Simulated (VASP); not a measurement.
```
CELL_PARAMETERS angstrom
      0.00000     2.94794     2.94794
      2.94794     0.00000     2.94794
      2.94794     2.94794     0.00000
ATOMIC_POSITIONS crystal
  Nd 0.00000 0.00000 0.00000
  Se 0.50000 0.50000 0.50000
```

Calculation: PBEsol GGA, VASP's PBE PAW potentials (set 64) (plane waves; VASP). Numerical set-up: 400 eV cut-off, 12×12×12 Γ-centred mesh, tetrahedra with Blöchl corrections, potentials Nd_3 Se.

The 4f electrons are frozen in the core of the lanthanide potential, so 4f levels, which can set the real gap, and their magnetism are missing.

Problem. Tabulate the total density of states (states/eV per cell) against energy (eV; zero at the valence-band maximum or, without a gap, the Fermi level).

Solution. 
```
E (eV)  DOS (states/eV)
------  ---------------
-9.95              0.00
-9.65              0.00
-9.26              0.00
-8.96              0.00
-8.56              0.00
-8.26              0.00
-7.86              0.00
-7.56              0.00
-7.26              0.00
-6.86              0.00
-6.56              0.00
-6.16              0.24
-5.86              0.76
-5.46              1.75
-5.16              1.54
-4.76              1.57
-4.46              5.05
-4.16              3.40
-3.76              1.97
-3.46              1.26
-3.06              0.19
-2.76              0.00
-2.36              0.00
-2.06              0.04
-1.76              0.18
-1.36              0.33
-1.06              0.44
-0.67              0.61
-0.36              0.79
0.04               0.99
0.33               1.10
0.73               1.30
1.03               1.37
1.33               1.34
1.73               2.11
2.03               2.39
2.43               2.93
2.73               2.70
3.13               2.03
3.43               2.00
```
Within 2 eV below the Fermi level the largest weight inside VASP's projection spheres is Nd d.

The structure comes from a measured NdSe entry (Fm-3m) of the Crystallography Open Database, whose conditions weren't checked. It was relaxed first, which changed the volume by +6 %. The electron count is odd and the run is not spin-polarised, which forces a metal.
